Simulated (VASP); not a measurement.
A convergence study with VASP on HfO₂ (fluorite): one setting is varied, all else stays as given below, so the limit is that of these other settings. The cell's lengths are 1 % over those of the tabulated start and one atom is moved, so it is off equilibrium.

```
HfO2
1.0
    0.00000     2.56540     2.56540
    2.56540     0.00000     2.56540
    2.56540     2.56540     0.00000
Hf O
1 2
Direct
  0.00000   0.00000   0.00000
  0.25000   0.25000   0.25000
  0.73819   0.76181   0.76181
```

The numbers are results of LDA (Ceperley-Alder, Perdew-Zunger), VASP's LDA PAW potentials (set 64) (plane waves; VASP), not measurements. The tightest run used: 1000 eV cut-off, 8×8×8 Γ-centred mesh, Gaussian smearing of 0.050 eV, potentials Hf_pv O.

Gaps are read on the run's mesh, which can miss a band edge.

Problem. The settings run are ENCUT = 250; ENCUT = 350; ENCUT = 450; ENCUT = 550; ENCUT = 650; ENCUT = 700; ENCUT = 750; ENCUT = 800; ENCUT = 850; ENCUT = 1000. From which on does the energy per atom stay within 0.002 eV/atom of the tightest run?

Solution. From ENCUT = 700 on: it is off by 0.0010 there and by no more than 0.002 in any finer run, while ENCUT = 650 is off by 0.0022.
```csv
setting,E (eV/atom),pressure (GPa),largest force (eV/Å),gap on the mesh (eV),plane waves,difference judged (eV/atom)
ENCUT = 250,-11.1952,-116.55,0.598,3.546,314,0.2378
ENCUT = 350,-10.9793,-38.79,0.499,3.480,531,0.0218
ENCUT = 450,-10.9552,-22.07,0.537,3.496,754,0.0023
ENCUT = 550,-10.9522,-20.94,0.535,3.493,999,0.0052
ENCUT = 650,-10.9552,-21.23,0.535,3.495,1287,0.0022
ENCUT = 700,-10.9564,-21.17,0.535,3.496,1433,0.0010
ENCUT = 750,-10.9570,-21.05,0.535,3.496,1604,0.0005
ENCUT = 800,-10.9574,-20.92,0.535,3.497,1807,0.0001
ENCUT = 850,-10.9575,-20.83,0.535,3.497,1924,0.0000
ENCUT = 1000,-10.9574,-20.79,0.535,3.497,2452,0.0000
```

The compound is HfO2 in the fluorite structure, the high-temperature cubic form, which is unstable at 0 K; the monoclinic form is the stable one. The cell was not relaxed at this level, atoms are displaced from their ideal sites.
